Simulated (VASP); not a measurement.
Calculation: PBEsol GGA, VASP's PBE PAW potentials (set 64) (plane waves; VASP). For the alloy's cell: Settings: 400 eV cut-off, 4×4×8 Γ-centred mesh, tetrahedra with Blöchl corrections, potentials Zn S Cd.

| end member | E (eV/atom) | V (Å³/atom) | gap (eV) |
|---|---|---|---|
| CdS (zinc blende) | -3.4060 | 24.72 | 1.01 |
| ZnS (zinc blende) | -3.7936 | 19.20 | 2.09 |

An ordered cell with a fraction 0.75 of the second end member relaxes to

CdZn₃S₄ is taken in the orthorhombic space group Amm2 (No. 38), Pearson symbol oS16. Cell: a = 3.8607 Å, b = 7.7470 Å, c = 10.9691 Å, α = β = γ = 90.00°. Zn1 on 2a sees 4 S at 2.340–2.366 Å (tetrahedral). Zn2 on 4e has 4 S at 2.304–2.360 Å (tetrahedral). S1 on 2b is coordinated by 4 Zn at 2.360–2.366 Å (tetrahedral). S2 on 4d sees 3 Zn at 2.331–2.340 Å and 1 Cd at 2.480 Å (tetrahedral). S3 on 2b has 2 Zn at 2.304 Å and 2 Cd at 2.470 Å (tetrahedral). Cd on 2a is surrounded by 4 S at 2.470–2.480 Å (tetrahedral). (Neighbours: up to the widest gap in distance over summed covalent radii, below 1.35, at either atom; cation-cation and far metal-metal contacts left out.)
(The calculation used a cell of 8 atoms; values per cell refer to that cell.)

### Question
Work out from the relaxed cell above how far its volume deviates from the linear mean, and estimate the mixing energy and the gap.

### Answer
Its energy is -3.6746 eV/atom, so the mixing energy is 22 meV/atom. The volume of 20.50 Å³/atom lies -0.4 % from the linear mean. The gap is 1.61 eV against a linear mean of 1.82 eV, a bowing parameter of 1.2 eV for this ordering.
